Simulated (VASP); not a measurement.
# A VASP 6.6.1 single-point calculation on MgGeAs$_{2}$

INCAR

```
IBRION = -1
LASPH = .TRUE.
LREAL = .FALSE.
SIGMA = 0.02
GGA = PE
ENCUT = 520
ISIF = 2
ISMEAR = -1
NELM = 77
EDIFF = 1E-7
NBANDS = 21
NSW = 0
PREC = Accurate
LCHARG = .FALSE.
LWAVE = .FALSE.
```

KPOINTS

```
KPOINTS created by Atomic Simulation Environment
0
Gamma
6 6 4
0 0 0
```

POSCAR

```
Mg As Ge
 1.0000000000000000
     0.0000000000000000    3.8998249999999999    0.0000000000000000
     3.8998249999999999    0.0000000000000000    0.0000000000000000
     0.0000000000000000    0.0000000000000000    6.0778999999999996
 Mg  As  Ge
   1   2   1
Cartesian
 -0.0000000000000000  0.0000000000000000  0.0000000000000000
  0.0000000000000000  1.9499124999999999  1.6083879893374964
  1.9499124999999999  0.0000000000000000  4.4695120106625037
  1.9499124999999999  1.9499124999999999  3.0389499999999998
```

The recommended PBE PAW datasets give the neutral cell 26 valence electrons.

Command

```
mpirun -np 1 vasp_std
```

Standard output (part)

```
|     EEEEEEE  RRRRRR   RRRRRR   OOOOOOO  RRRRRR      ###     ###     ###     |
|     E        R     R  R     R  O     O  R     R     ###     ###     ###     |
|     E        R     R  R     R  O     O  R     R     ###     ###     ###     |
|     EEEEE    RRRRRR   RRRRRR   O     O  RRRRRR       #       #       #      |
|     E        R    R   R    R   O     O  R    R      ###     ###     ###     |
|     EEEEEEE  R     R  R     R  OOOOOOO  R     R     ###     ###     ###     |
|     ERROR: the triple product of the basis vectors is negative exchange     |
|     two basis vectors                                                       |
|       ---->  I REFUSE TO CONTINUE WITH THIS SICK JOB ... BYE!!! <----       |
```

VASP stopped before the first electronic step.

Question: Find the fault in these files.

Answer: Left-handed cell vectors. VASP stopped before the first electronic step.

Cost: the VASP run behind this (4 atoms in its input) lasted 0.4 s of wall time on one MPI rank of Intel Xeon 6975P-C. The host was shared with other jobs, which can slow a run.
